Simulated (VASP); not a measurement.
These are PW91 GGA, VASP's PBE PAW potentials (set 64) (plane waves; VASP) values and carry that method's errors.

The input files of a VASP run:

INCAR:
```
ALGO  =  Normal
EDIFF  =  1E-7
ENCUT  =  520
GGA  =  91
ICHARG  =  11
ISMEAR  =  0
LASPH  =  .TRUE.
LCHARG  =  .FALSE.
LMAXMIX  =  6
LORBIT  =  11
LREAL  =  .FALSE.
LWAVE  =  .FALSE.
NELM  =  100
PREC  =  Accurate
SIGMA  =  0.05
SYSTEM  =  Hf
```

### KPOINTS
```
k-points along high-symmetry lines
10
Line-mode
Reciprocal
  0.000000   0.000000   0.000000 ! GAMMA
  0.000000   0.500000   0.000000 ! M

  0.000000   0.500000   0.000000 ! M
 -0.333333   0.666667   0.000000 ! K

 -0.333333   0.666667   0.000000 ! K
  0.000000   0.000000   0.000000 ! GAMMA

  0.000000   0.000000   0.000000 ! GAMMA
  0.000000   0.000000   0.500000 ! A

  0.000000   0.000000   0.500000 ! A
  0.000000   0.500000   0.500000 ! L

  0.000000   0.500000   0.500000 ! L
 -0.333333   0.666667   0.500000 ! H

 -0.333333   0.666667   0.500000 ! H
  0.000000   0.000000   0.500000 ! A

  0.000000   0.500000   0.500000 ! L
  0.000000   0.500000   0.000000 ! M

 -0.333333   0.666667   0.500000 ! H
 -0.333333   0.666667   0.000000 ! K
```

POSCAR:
```
Hf
1
    1.5996183373    -2.7706201945    -0.0000000000
    1.5996183373     2.7706201945    -0.0000000000
    0.0000000000    -0.0000000000     5.0595336309
Hf
2
Direct
  0.3333330000   0.6666670000   0.2500000000
  0.6666670000   0.3333330000   0.7500000000
```

POTCAR, in this order: Hf_pv (PBE.64 set). Program: vasp_std. Read from the step before: CHGCAR.

The resulting files:

### OSZICAR
```
       N       E                     dE             d eps       ncg     rms          rms(c)
DAV:   1     0.508622310030E+02    0.50862E+02   -0.11883E+04  2520   0.136E+03
DAV:   2    -0.173924223275E+02   -0.68255E+02   -0.66875E+02  3096   0.274E+02
DAV:   3    -0.197269791981E+02   -0.23346E+01   -0.22466E+01  3446   0.325E+01
DAV:   4    -0.197565099509E+02   -0.29531E-01   -0.29506E-01  3008   0.427E+00
DAV:   5    -0.197570825117E+02   -0.57256E-03   -0.57247E-03  3554   0.457E-01
DAV:   6    -0.197570925528E+02   -0.10041E-04   -0.10040E-04  3162   0.574E-02
DAV:   7    -0.197570929633E+02   -0.41050E-06   -0.41063E-06  3416   0.855E-03
DAV:   8    -0.197570929824E+02   -0.19106E-07   -0.19432E-07  2854   0.166E-03
   1 F= -.19757093E+02 E0= -.19755577E+02  d E =-.303189E-02
```

### OUTCAR
```
 val. band max:        4.9882006309   @ k =  -0.3333   0.6667   0.2222

 cond. band min:       5.0244865597   @ k =   0.0000   0.0000   0.5000



 k-point     1 :       0.0000    0.0000    0.0000
  band No.  band energies     occupation
      1     -26.0734      2.00000
      2     -25.3211      2.00000
      3     -25.3211      2.00000
      4     -25.1984      2.00000
      5     -25.1919      2.00000
      6     -25.1919      2.00000
      7      -2.4361      2.00000
      8       1.1937      2.00000
      9       5.5951      0.00000
     10       6.0357      0.00000
     11       6.0357      0.00000
     12       6.3138      0.00000
     13       6.8517      0.00000
     14       6.8517      0.00000

 k-point     2 :       0.0000    0.0556    0.0000
  band No.  band energies     occupation
      1     -26.0653      2.00000
      2     -25.3384      2.00000
      3     -25.3269      2.00000
      4     -25.2103      2.00000
      5     -25.2021      2.00000
      6     -25.1942      2.00000
      7      -2.3422      2.00000
      8       1.2866      2.00000
      9       5.4636      0.00000
     10       5.7542      0.00000
     11       6.1236      0.00000
     12       6.5371      0.00000
     13       6.7504      0.00000
     14       6.9352      0.00000

 k-point     3 :       0.0000    0.1111    0.0000
  band No.  band energies     occupation
      1     -26.0415      2.00000
      2     -25.3883      2.00000
      3     -25.3435      2.00000
      4     -25.2625      2.00000
      5     -25.2133      2.00000
      6     -25.2011      2.00000
      7      -2.0667      2.00000
      8       1.5531      2.00000
      9       5.1089      0.00324
     10       5.3129      0.00000
     11       6.3854      0.00000
     12       6.4561      0.00000
     13       6.8757      0.00000
     14       7.0713      0.00000

 k-point     4 :       0.0000    0.1667    0.0000
  band No.  band energies     occupation
      1     -26.0035      2.00000
...
```

The density is held fixed in this step, so its total energy and stress have no physical meaning. Unless said otherwise, spin-orbit coupling is left out, though it shifts the bands of the heavy elements here.

The crystal is Hf in the hcp structure, run without spin polarization. It was relaxed first. It is a metal: the "val. band max" and "cond. band min" above are only the nearest levels below and above this run's Fermi level at the sampled k-points, not the edges of a gap. That Fermi level and the occupations come from filling the points of the band path alone; the true Fermi level has to be taken from a run on a uniform mesh.
